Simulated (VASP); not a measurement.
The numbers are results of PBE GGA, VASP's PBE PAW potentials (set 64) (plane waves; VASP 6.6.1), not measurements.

VASP input:

INCAR:
```
SYSTEM = BW
PREC = Accurate
ENCUT = 400
EDIFF = 1E-8
NELM = 100
ALGO = Normal
LREAL = .FALSE.
LASPH = .TRUE.
ISMEAR = -1
SIGMA = 0.1
GGA = PE
LMAXMIX = 6
LWAVE = .FALSE.
LCHARG = .FALSE.
ISIF = 2
LEPSILON = .TRUE.
IBRION = 8
NSW = 1
```

**POSCAR**
```
BW
1.0
  0.0000000000   2.3835930000   2.3835930000
  2.3835930000   0.0000000000   2.3835930000
  2.3835930000   2.3835930000   0.0000000000
B W
1 1
Cart
  0.0000000000   0.0000000000   0.0000000000
  2.3835930000   2.3835930000   2.3835930000
```

File KPOINTS:
```
K-points
0
gamma
  6 6 6
0 0 0
```

POTCAR, in this order: B W_sv (PBE.64 set). Program: vasp_std.

What VASP printed:

OSZICAR:
```
...
  Direction:   3
       N       E                     dE             d eps       ncg     rms          rms(c)
RMM:   1    -0.106327852629E+01   -0.10633E+01   -0.58493E+00   589   0.116E+01
RMM:   2    -0.115066178029E+01   -0.87383E-01   -0.10486E-01   616   0.169E+00
RMM:   3    -0.115441029228E+01   -0.37485E-02   -0.10256E-02   643   0.391E-01
RMM:   4    -0.115450460602E+01   -0.94314E-04   -0.76775E-04   668   0.109E-01
RMM:   5    -0.115450997382E+01   -0.53678E-05   -0.33368E-05   666   0.215E-02
RMM:   6    -0.115451112690E+01   -0.11531E-05   -0.25324E-06   632   0.359E-03
RMM:   7    -0.115451114891E+01   -0.22017E-07   -0.23635E-07   554   0.827E-04
RMM:   8    -0.115451114244E+01    0.64702E-08   -0.23215E-07   381   0.215E-04
RMM:   9    -0.115451114173E+01    0.71528E-09    0.66046E-08   262   0.723E-05
 Linear response to external field, progress :
  Direction:   1
       N       E                     dE             d eps       ncg     rms          rms(c)
RMM:   1    -0.230999018979E+01   -0.23100E+01   -0.16236E+01  1169   0.123E+01
RMM:   2    -0.273429807669E+01   -0.42431E+00   -0.24778E-01  1197   0.174E+00    0.130E+00
RMM:   3    -0.273102690035E+01    0.32712E-02   -0.18330E-02  1190   0.115E+00    0.722E-01
RMM:   4    -0.275376444530E+01   -0.22738E-01   -0.11740E-02  1265   0.136E+00    0.120E-01
RMM:   5    -0.275726158527E+01   -0.34971E-02   -0.58766E-04  1219   0.268E-01    0.240E-02
RMM:   6    -0.275806136502E+01   -0.79978E-03    0.10065E-04  1226   0.742E-02    0.662E-03
RMM:   7    -0.275817726389E+01   -0.11590E-03    0.16597E-05  1267   0.197E-02    0.157E-03
RMM:   8    -0.275822990121E+01   -0.52637E-04    0.47645E-06  1231   0.607E-03    0.110E-03
RMM:   9    -0.275822970607E+01    0.19514E-06    0.66431E-06  1220   0.218E-03    0.628E-05
RMM:  10    -0.275822825790E+01    0.14482E-05   -0.30745E-06  1264   0.574E-04    0.406E-05
RMM:  11    -0.275822753544E+01    0.72245E-06    0.45107E-07   858   0.156E-04    0.643E-06
 Linear response to external field, progress :
  Direction:   2
       N       E                     dE             d eps       ncg     rms          rms(c)
RMM:   1    -0.230979093686E+01   -0.23098E+01   -0.16234E+01  1168   0.123E+01
RMM:   2    -0.273426719045E+01   -0.42448E+00   -0.25028E-01  1194   0.175E+00    0.130E+00
RMM:   3    -0.273101839512E+01    0.32488E-02   -0.18326E-02  1187   0.115E+00    0.722E-01
RMM:   4    -0.275376199770E+01   -0.22744E-01   -0.11722E-02  1265   0.136E+00    0.120E-01
RMM:   5    -0.275728873195E+01   -0.35267E-02   -0.57645E-04  1214   0.268E-01    0.235E-02
RMM:   6    -0.275805368295E+01   -0.76495E-03    0.67060E-05  1230   0.740E-02    0.673E-03
RMM:   7    -0.275817724961E+01   -0.12357E-03    0.10257E-05  1266   0.198E-02    0.157E-03
RMM:   8    -0.275823162337E+01   -0.54374E-04   -0.22095E-05  1219   0.629E-03    0.117E-03
RMM:   9    -0.275823044240E+01    0.11810E-05    0.40250E-06  1222   0.234E-03    0.645E-05
RMM:  10    -0.275822858830E+01    0.18541E-05   -0.25216E-06  1258   0.613E-04    0.380E-05
RMM:  11    -0.275822798186E+01    0.60645E-06    0.55027E-07   867   0.177E-04    0.804E-06
 Linear response to external field, progress :
  Direction:   3
       N       E                     dE             d eps       ncg     rms          rms(c)
RMM:   1    -0.231092981510E+01   -0.23109E+01   -0.16245E+01  1171   0.123E+01
RMM:   2    -0.273424930979E+01   -0.42332E+00   -0.24393E-01  1195   0.174E+00    0.129E+00
RMM:   3    -0.273102484828E+01    0.32245E-02   -0.18158E-02  1189   0.115E+00    0.722E-01
RMM:   4    -0.275377158552E+01   -0.22747E-01   -0.11652E-02  1264   0.136E+00    0.120E-01
RMM:   5    -0.275721577365E+01   -0.34442E-02   -0.55342E-04  1217   0.268E-01    0.243E-02
RMM:   6    -0.275806824498E+01   -0.85247E-03    0.36286E-05  1239   0.745E-02    0.660E-03
RMM:   7    -0.275817866892E+01   -0.11042E-03   -0.24269E-06  1269   0.194E-02    0.155E-03
RMM:   8    -0.275823161885E+01   -0.52950E-04   -0.18372E-05  1228   0.603E-03    0.109E-03
RMM:   9    -0.275822995879E+01    0.16601E-05    0.11199E-05  1234   0.215E-03    0.610E-05
RMM:  10    -0.275822850852E+01    0.14503E-05    0.13023E-06  1251   0.582E-04    0.355E-05
RMM:  11    -0.275822793674E+01    0.57179E-06   -0.61357E-08   853   0.161E-04    0.428E-06
 Linear response DOF=           2
 Linear response progress:
  Degree of freedom:   1/  2
       N       E                     dE             d eps       ncg     rms          rms(c)
RMM:   1    -0.427033213698E-01   -0.42703E-01   -0.99200E-03  1387   0.154E+00
RMM:   2    -0.403315186224E-01    0.23718E-02   -0.26554E-03  1165   0.295E-01    0.118E-01
RMM:   3    -0.404343545357E-01   -0.10284E-03   -0.59207E-04  1105   0.156E-01    0.575E-02
RMM:   4    -0.409315463523E-01   -0.49719E-03   -0.40060E-04  1204   0.121E-01    0.958E-03
RMM:   5    -0.409282501346E-01    0.32962E-05   -0.20124E-05  1200   0.315E-02    0.327E-03
RMM:   6    -0.409484559216E-01   -0.20206E-04   -0.21635E-06  1279   0.103E-02    0.116E-03
RMM:   7    -0.409355215659E-01    0.12934E-04   -0.20486E-07  1112   0.290E-03    0.133E-04
RMM:   8    -0.409357275679E-01   -0.20600E-06   -0.91577E-08  1224   0.728E-04    0.473E-05
RMM:   9    -0.409358053569E-01   -0.77789E-07   -0.97436E-09  1304   0.236E-04    0.627E-06
RMM:  10    -0.409358242654E-01   -0.18909E-07   -0.13063E-08  1310   0.561E-05    0.300E-06
RMM:  11    -0.409358016820E-01    0.22583E-07    0.26792E-10  1204   0.135E-05    0.112E-06
RMM:  12    -0.409358139520E-01   -0.12270E-07   -0.24683E-09  1062   0.449E-06    0.115E-07
RMM:  13    -0.409358133523E-01    0.59976E-09    0.38635E-10   468   0.152E-06    0.608E-08
 Linear response progress:
  Degree of freedom:   2/  2
       N       E                     dE             d eps       ncg     rms          rms(c)
RMM:   1    -0.418739440042E+00   -0.41874E+00    0.85820E+00   765   0.109E+02
RMM:   2    -0.307405267898E+00    0.11133E+00   -0.24072E-01  1058   0.435E+00    0.135E-01
RMM:   3    -0.308703597887E+00   -0.12983E-02   -0.14630E-02  1128   0.981E-01    0.681E-02
RMM:   4    -0.308013984309E+00    0.68961E-03   -0.17329E-03  1246   0.348E-01    0.296E-02
RMM:   5    -0.307626883296E+00    0.38710E-03   -0.18329E-04  1272   0.102E-01    0.626E-03
RMM:   6    -0.307649271787E+00   -0.22388E-04   -0.69378E-06  1239   0.199E-02    0.273E-03
RMM:   7    -0.307658077041E+00   -0.88053E-05   -0.16512E-06  1263   0.659E-03    0.626E-04
RMM:   8    -0.307660495447E+00   -0.24184E-05   -0.45103E-07  1320   0.196E-03    0.113E-04
RMM:   9    -0.307661197646E+00   -0.70220E-06    0.28693E-07  1363   0.707E-04    0.630E-05
RMM:  10    -0.307661806799E+00   -0.60915E-06   -0.28225E-07  1310   0.282E-04    0.302E-05
RMM:  11    -0.307662245861E+00   -0.43906E-06   -0.46834E-08  1327   0.195E-04    0.668E-06
RMM:  12    -0.307662219175E+00    0.26687E-07   -0.14010E-07  1324   0.938E-05    0.219E-06
RMM:  13    -0.307662205786E+00    0.13389E-07   -0.54836E-08  1338   0.547E-05    0.142E-06
RMM:  14    -0.307662218933E+00   -0.13147E-07   -0.86665E-08  1104   0.364E-05    0.912E-07
RMM:  15    -0.307662241550E+00   -0.22617E-07   -0.37446E-08  1227   0.273E-05    0.290E-07
RMM:  16    -0.307662245053E+00   -0.35027E-08   -0.45380E-08   662   0.188E-05    0.384E-07
 Linear response finished
```

### OUTCAR
```
------------------------ aborting loop because EDIFF is reached ----------------------------------------

 HEAD OF MICROSCOPIC STATIC DIELECTRIC TENSOR (INDEPENDENT PARTICLE, excluding Hartree and local field effects)
 ------------------------------------------------------
          37.596952     0.000000     0.000000
          -0.000000    37.596952    -0.000000
           0.000000     0.000000    37.596952
 ------------------------------------------------------

 MACROSCOPIC STATIC DIELECTRIC TENSOR (including local field effects in DFT)
 ------------------------------------------------------
          37.346275     0.000000    -0.000000
           0.000000    37.346275     0.000000
           0.000000     0.000000    37.346275
 ------------------------------------------------------

 PIEZOELECTRIC TENSOR (including local field effects)  for field in x, y, z        (e  Angst)
          XX          YY          ZZ          XY          YZ          ZX
  --------------------------------------------------------------------------------
  x     0.00000     0.00000     0.00000     0.00000     0.00000     0.00000
  y     0.00000     0.00000     0.00000     0.00000     0.00000     0.00000
  z     0.00000     0.00000     0.00000     0.00000     0.00000     0.00000

 PIEZOELECTRIC TENSOR (including local field effects)  for field in x, y, z        (C/m^2)
          XX          YY          ZZ          XY          YZ          ZX
  --------------------------------------------------------------------------------
  x     0.00000     0.00000     0.00000     0.00000     0.00000     0.00000
  y     0.00000     0.00000     0.00000     0.00000     0.00000     0.00000
  z     0.00000     0.00000     0.00000     0.00000     0.00000     0.00000

 BORN EFFECTIVE CHARGES (including local field effects) (in |e|, cummulative output)
 ---------------------------------------------------------------------------------
 ion    1
    1    -0.61832    -0.00000    -0.00000
    2     0.00000    -0.61832    -0.00000
    3    -0.00000     0.00000    -0.61832
 ion    2
    1     0.61832     0.00000     0.00000
    2    -0.00000     0.61832     0.00000
    3     0.00000    -0.00000     0.61832

   1 f  =   11.355525 THz    71.348868 2PiTHz  378.779545 cm-1    46.962657 meV
             X         Y         Z           dx          dy          dz
      0.000000  0.000000  0.000000    -0.000000   -0.000000    0.971845
      2.383593  2.383593  2.383593    -0.000000   -0.000000   -0.235619

   2 f  =   11.355525 THz    71.348868 2PiTHz  378.779545 cm-1    46.962657 meV
             X         Y         Z           dx          dy          dz
      0.000000  0.000000  0.000000    -0.000000   -0.971845    0.000000
      2.383593  2.383593  2.383593    -0.000000    0.235619    0.000000

   3 f  =   11.355525 THz    71.348868 2PiTHz  378.779545 cm-1    46.962657 meV
             X         Y         Z           dx          dy          dz
      0.000000  0.000000  0.000000     0.971845    0.000000    0.000000
      2.383593  2.383593  2.383593    -0.235619    0.000000    0.000000

   4 f/i=    0.000523 THz     0.003289 2PiTHz    0.017458 cm-1     0.002165 meV
             X         Y         Z           dx          dy          dz
      0.000000  0.000000  0.000000    -0.003471   -0.235502   -0.006561
      2.383593  2.383593  2.383593    -0.014319   -0.971363   -0.027064

   5 f/i=    0.000523 THz     0.003289 2PiTHz    0.017458 cm-1     0.002165 meV
             X         Y         Z           dx          dy          dz
      0.000000  0.000000  0.000000     0.013238   -0.006747    0.235150
      2.383593  2.383593  2.383593     0.054601   -0.027828    0.969911

   6 f/i=    0.000523 THz     0.003289 2PiTHz    0.017458 cm-1     0.002165 meV
             X         Y         Z           dx          dy          dz
      0.000000  0.000000  0.000000     0.235222   -0.003096   -0.013331
      2.383593  2.383593  2.383593     0.970205   -0.012770   -0.054984

 MACROSCOPIC STATIC DIELECTRIC TENSOR IONIC CONTRIBUTION
 ------------------------------------------------------
           0.474225     0.000000     0.000000
           0.000000     0.474225    -0.000000
           0.000000    -0.000000     0.474225
 ------------------------------------------------------

 ELASTIC MODULI CONTR FROM IONIC RELAXATION (kBar)
 Direction    XX          YY          ZZ          XY          YZ          ZX
 --------------------------------------------------------------------------------
 XX           0.0000      0.0000      0.0000      0.0000      0.0000      0.0000
 YY           0.0000      0.0000      0.0000      0.0000      0.0000      0.0000
 ZZ           0.0000      0.0000      0.0000      0.0000      0.0000      0.0000
 XY           0.0000      0.0000      0.0000      0.0000      0.0000      0.0000
 YZ           0.0000      0.0000      0.0000      0.0000      0.0000      0.0000
 ZX           0.0000      0.0000      0.0000      0.0000      0.0000      0.0000
 --------------------------------------------------------------------------------

 PIEZOELECTRIC TENSOR IONIC CONTR  for field in x, y, z        (C/m^2)
          XX          YY          ZZ          XY          YZ          ZX
  --------------------------------------------------------------------------------
  x     0.00000     0.00000     0.00000     0.00000     0.00000     0.00000
  y     0.00000     0.00000     0.00000     0.00000     0.00000     0.00000
  z     0.00000     0.00000     0.00000     0.00000     0.00000     0.00000
```
(Selected blocks of OUTCAR.)

### OUTCAR
```
 val. band max:        8.2977608818   @ k =   0.5000   0.3333   0.1667

 cond. band min:       8.4498672071   @ k =   0.5000   0.5000   0.0000


 Fermi energy:         8.3384094513

 k-point     1 :       0.0000    0.0000    0.0000
  band No.  band energies     occupation
      1     -66.7056      2.00000
      2     -30.7203      2.00000
      3     -30.7203      2.00000
      4     -30.7203      2.00000
      5      -2.9294      2.00000
      6       6.7690      2.00000
      7       6.7690      2.00000
      8       6.7690      2.00000
      9       7.9179      1.97059
     10       7.9179      1.97059
     11      10.5034      0.00000
     12      10.5034      0.00000

 k-point     2 :       0.1667    0.0000    0.0000
  band No.  band energies     occupation
      1     -66.7032      2.00000
      2     -30.7744      2.00000
      3     -30.7271      2.00000
      4     -30.7271      2.00000
      5      -2.2965      2.00000
      6       5.7802      2.00000
      7       6.2801      2.00000
      8       6.2801      2.00000
      9       7.5257      1.99941
     10       7.5257      1.99941
     11      10.3829      0.00000
     12      12.5389      0.00000

 k-point     3 :       0.3333    0.0000    0.0000
  band No.  band energies     occupation
      1     -66.6982      2.00000
      2     -30.8811      2.00000
      3     -30.7408      2.00000
      4     -30.7408      2.00000
      5      -0.6080      2.00000
      6       3.8160      2.00000
      7       4.9760      2.00000
      8       4.9760      2.00000
      9       8.6619      0.07577
     10       8.6619      0.07577
     11      10.3840      0.00000
     12      15.5905      0.00000

 k-point     4 :       0.5000    0.0000    0.0000
  band No.  band energies     occupation
      1     -66.6957      2.00000
      2     -30.9336      2.00000
      3     -30.7477      2.00000
      4     -30.7477      2.00000
      5       1.3737      2.00000
      6       1.8455      2.00000
...
```

At this cut-off the stress carries a Pulay error, which pulls relaxed volumes low. This run is a metal, so the printed static dielectric tensors (electronic and ionic) and Born charges have no physical meaning: the field response leaves out the partly filled bands' free carriers, which screen a static field fully. The space between the printed band edges comes from the coarse k-mesh and is no gap. Unless said otherwise, spin-orbit coupling is left out, though it shifts the bands of the heavy elements here.

The structure was generated: BW was put into an ordered model structure, which need not be its known phase. The cell was not relaxed at this level and is strongly stretched (pressure about −39 GPa), so the phonon frequencies are not those of the equilibrium volume. The k-mesh is coarse (spacing up to 0.38 per Å, 2π included), so the numbers may not be converged in it. The run is one of a series of settings (EDIFF = 1E-8, IBRION = 8, LEPSILON = .TRUE., NSW = 1 against the base run), some of them coarse on purpose. The electron count is odd and the run is not spin-polarised, which forces a metal.
